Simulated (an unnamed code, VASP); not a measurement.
# TiSeS (2H TiSSe monolayer): VASP beside the unnamed code, part 2 of 2

One calculation is typed for both programs; each brings its own data sets. How far apart do they land? Of the first pair: The structure shown is the start of the unnamed-code relaxation below; VASP solves that cell, so the two are compared at the walk's first step.

VASP 6.6.1 and the unnamed code.

So far: The starting structure; the unnamed code: relaxation, PBE; VASP: single point, PBE, start cell, pair 1.

### Step 3. VASP: single point, PBE, start cell, pair 1 (continued)

Level of this step: PBE, no spin polarisation; plane waves and PAW (Ti_sv, S, Se) (VASP).

Numbers of over 12 decimals in the logs are rounded to 6 here.

OUTCAR, selected parts (step 3):

```text
ion  position               nearest neighbor table
   1  0.000  0.000  0.506-   2 2.43   2 2.43   2 2.43   3 2.61   3 2.61   3 2.61
   2  0.333  0.667  0.591-   1 2.43   1 2.43   1 2.43
   3  0.333  0.667  0.403-   1 2.61   1 2.61   1 2.61

  LATTYP: Found a hexagonal cell.
 ALAT       =     3.4224900000
 C/A-ratio  =     4.8298168877

 Subroutine GETGRP returns: Found  6 space group operations
 (whereof  6 operations were pure point group operations)

The static configuration has the point symmetry C_3v.

 Found     10 irreducible k-points:

   k-points           NKPTS =     10   k-points in BZ     NKDIM =     10   number of bands    NBANDS=     18

   dimension x,y,z NGX =    24 NGY =   24 NGZ =  108
   dimension x,y,z NGXF=    48 NGYF=   48 NGZF=  216

   ENCUT  =  400.0 eV  29.40 Ry    5.42 a.u.   5.58  5.58 26.96*2*pi/ulx,y,z

   NELECT =      24.0000    total number of electrons

 k-points in reciprocal lattice and weights: Automatic mesh
   0.00000000  0.00000000  0.00000000       0.016
   0.12500000  0.00000000  0.00000000       0.094
   0.25000000  0.00000000  0.00000000       0.094
   0.37500000 -0.00000000  0.00000000       0.094
   0.50000000  0.00000000  0.00000000       0.047
   0.12500000  0.12500000  0.00000000       0.094
   0.25000000  0.12500000  0.00000000       0.188
   0.37500000  0.12500000  0.00000000       0.188
   0.25000000  0.25000000  0.00000000       0.094
   0.37500000  0.25000000  0.00000000       0.094

 average (electrostatic) potential at core
       1 -83.2894       2 -93.0235       3 -59.4804

 E-fermi :  -2.0761

 k-point     1 :       0.0000    0.0000    0.0000
  band No.  band energies     occupation
    ...
      8      -3.8543      2.00000
      9      -3.8543      2.00000
     10      -3.0460      2.00000
     11      -2.3413      1.99011
     12      -2.3413      1.99011
     13      -0.7049      0.00000
     14       0.7325      0.00000
     15       0.7325      0.00000
     16       0.9607      0.00000
     17       0.9607      0.00000
    ...

 k-point     2 :       0.1250    0.0000    0.0000
  band No.  band energies     occupation
    ...
      8      -4.3540      2.00000
      9      -3.8282      2.00000
     10      -3.2391      2.00000
     11      -2.5484      1.99984
     12      -2.5261      1.99975
     13      -0.8974      0.00000
     14       0.3956      0.00000
     15       0.7037      0.00000
     16       0.7385      0.00000
     17       0.9616      0.00000
    ...

 k-point     3 :       0.2500    0.0000    0.0000
  band No.  band energies     occupation
    ...
      8      -5.3211      2.00000
      9      -4.2336      2.00000
     10      -3.8758      2.00000
     11      -2.7699      2.00000
     12      -2.7429      2.00000
     13      -1.4304      0.00000
     14       0.2459      0.00000
     15       0.3327      0.00000
     16       0.7950      0.00000
     17       1.3560      0.00000
    ...

  Total       -0.0771921     -0.0771922     -0.0116480     -0.0000000      0.0000000      0.0000000
  in kB       -0.7375570     -0.7375573     -0.1112948     -0.0000000      0.0000000      0.0000000
  external PRESSURE =      -0.5288031 kB  Pullay stress =       0.0000000 kB

  energy-cutoff  :      400.00
  volume of cell :      167.68
      direct lattice vectors                 reciprocal lattice vectors
     3.422490000  0.000000000  0.000000000     0.292184930  0.168693007  0.000000000
    -1.711245000  2.963964000  0.000000000     0.000000000  0.337386014  0.000000000
     0.000000000  0.000000000 16.530000000     0.000000000  0.000000000  0.060496068

 POSITION                                       TOTAL-FORCE (eV/Angst)
 -----------------------------------------------------------------------------------
      0.00000      0.00000      8.35953         0.000000      0.000000      0.035674
     -0.00000      1.97598      9.77467         0.000000      0.000000      0.005462
     -0.00000      1.97598      6.66080        -0.000000      0.000000     -0.041136
 -----------------------------------------------------------------------------------
    total drift:                                0.000000      0.000004      0.000677

  FREE ENERGIE OF THE ION-ELECTRON SYSTEM (eV)
  ---------------------------------------------------
  free  energy   TOTEN  =       -18.7110450951 eV

  energy  without entropy=      -18.7107325771  energy(sigma->0) =      -18.71088884

 total charge
# of ion       s       p       d       tot
------------------------------------------
    1        2.176   6.156   1.851  10.183
    2        1.353   2.377   0.000   3.731
    3        1.478   2.322   0.034   3.834
--------------------------------------------------
tot          5.008  10.855   1.885  17.748

[... 3 further parts left out ...]
```

### Step 4. Differences

Known differences besides the potentials themselves: the data sets hold 34 valence electrons in the unnamed code (on its PAW soft_1 files) and 24 in VASP; the cutoff is 420 eV in the unnamed code and 400 eV in VASP. Total energies have different zeros and are not compared.

The largest component of a force difference here is 22 meV/Å. Where the cell holds vacuum, a pressure given here is an average over it and none of the material.

### Step 5. The unnamed code: relaxation, PBE

This run makes the geometry at which the two programs are then compared.

The structure compared here is the end of the unnamed-code relaxation.

This is the run of step 2 again, met here at its other cell.

### Step 6. VASP: single point, PBE, cell relaxed in part, pair 2

The same cell, functional, mesh and smearing now go to VASP, with its own data sets.

INCAR

```
SYSTEM = TiSeS
PREC = Accurate
ENCUT = 500
EDIFF = 1E-06
NELM = 120
ISMEAR = -1
SIGMA = 0.05
LREAL = .FALSE.
ALGO = Normal
GGA = PE
NBANDS = 18
LASPH = .TRUE.
LORBIT = 11
LWAVE = .FALSE.
LCHARG = .FALSE.
ISIF = 2
GGA_COMPAT = .FALSE.
EFERMI = MIDGAP
```

POSCAR

```
TiSeS
1.0
    3.4208496401      0.0000000000      0.0000000000
   -1.7104248201      2.9625426909      0.0000000000
    0.0000000000      0.0000000000     16.5300000000
Ti S Se
1 1 1
Direct
    0.0000000000      0.0000000000      0.5058184111
    0.3333333333      0.6666666667      0.5912951931
    0.3333333333      0.6666666667      0.4028863858
```

KPOINTS

```
Automatic mesh
0
Gamma
8 8 1
0 0 0
```

PAW data sets: Ti_sv, S and Se (PBE family, release 64).

Command:

```
$ mpirun -np 1 vasp_std
```

What it wrote:

```text
[... set-up lines as in an earlier step ...]
 entering main loop
       N       E                     dE             d eps       ncg     rms          rms(c)
DAV:   1     0.176767579895E+03    0.17677E+03   -0.11409E+04   416   0.109E+03
DAV:   2     0.421138644895E+01   -0.17256E+03   -0.16905E+03   432   0.271E+02
DAV:   3    -0.207774280281E+02   -0.24989E+02   -0.24166E+02   620   0.905E+01
DAV:   4    -0.219762642965E+02   -0.11988E+01   -0.11949E+01   472   0.192E+01
[...]
DAV:  21    -0.187148259428E+02   -0.90700E-05   -0.53543E-07   308   0.377E-03    0.463E-04
DAV:  22    -0.187148287835E+02   -0.28407E-05   -0.12825E-07   306   0.151E-03    0.353E-04
DAV:  23    -0.187148292395E+02   -0.45603E-06   -0.15184E-08   228   0.821E-04
   1 F= -.18714829E+02 E0= -.18714664E+02  d E =-.330331E-03
```

Hardware: 1 MPI rank of Intel Xeon 6975P-C (Granite Rapids), shared host.

From OUTCAR (step 6):

```text
  Total        0.0117536      0.0117536      0.0383533     -0.0000000      0.0000000     -0.0000000
  in kB        0.1124115      0.1124115      0.3668106     -0.0000000      0.0000000     -0.0000000
  external PRESSURE =       0.1972112 kB  Pullay stress =       0.0000000 kB

 POSITION                                       TOTAL-FORCE (eV/Angst)
 -----------------------------------------------------------------------------------
      0.00000      0.00000      8.36118         0.000000     -0.000000      0.003537
     -0.00000      1.97503      9.77411        -0.000000      0.000000      0.016251
     -0.00000      1.97503      6.65971         0.000000     -0.000000     -0.019788
 -----------------------------------------------------------------------------------
    total drift:                                0.000000     -0.000000      0.000004

  FREE ENERGIE OF THE ION-ELECTRON SYSTEM (eV)
  ---------------------------------------------------
  free  energy   TOTEN  =       -18.7148292395 eV

  energy  without entropy=      -18.7144989084  energy(sigma->0) =      -18.71466407

[... 1 part as in an earlier step ...]

[... 2 further parts left out ...]
[key lines of the parts left out:]
E-fermi :  -2.0663
```

### Step 7. Differences

What differs besides the data sets and the points named for the pairs above, as far as they apply: the data sets hold 34 valence electrons in the unnamed code (on its PAW soft_1 files) and 24 in VASP; the cutoff is 420 eV in the unnamed code and 500 eV in VASP; the unnamed code's pressure holds a Pulay correction, VASP's none. Total energies have different zeros and are not compared.

Both answers:

```
              quantity  unnamed  VASP  difference
        pressure (GPa)    0.01   0.02       -0.01
gap on the k mesh (eV)   0.585  0.583      +0.002
```

The largest component of a force difference here is 18 meV/Å. A gap on the mesh is an upper bound, since the band edges may lie between its points. Where the cell holds vacuum, a pressure given here is an average over it and none of the material.

### Step 8. Results

| Quantity | Value |
| --- | --- |
| r.m.s. force difference (single point, PBE, start cell, pair 1) | 10 meV/Å |
| difference in gap on the k mesh (single point, PBE, cell relaxed in part, pair 2) | 0.0016 eV |
| r.m.s. force difference (single point, PBE, cell relaxed in part, pair 2) | 7.3 meV/Å |

What this shows: The r.m.s. force difference is 10 meV/Å (single point, PBE, start cell, pair 1), within the 12 meV/Å picked in this series as the mark of a large difference. The data sets hold unlike numbers of valence electrons (34 in the unnamed code and 24 in VASP), so part of the differences may come from the potentials. How closely two codes agree says nothing of how well the functional describes the real material.

[Lines on the potential files, build, host, timing and source positions are cut from VASP's logs without a mark.]

[Logs are printed without paths, hosts, clocks, repeated set-up lines and the standing remarks that a program may print on its own settings, such as how far it seeks lower states.]

[Hosts, paths, dates, database ids (printed as entryN), source tags and the programs' standing remarks are cut or masked in the printed files.]

[VASP runs that did not converge can be left out without a line of their own.]
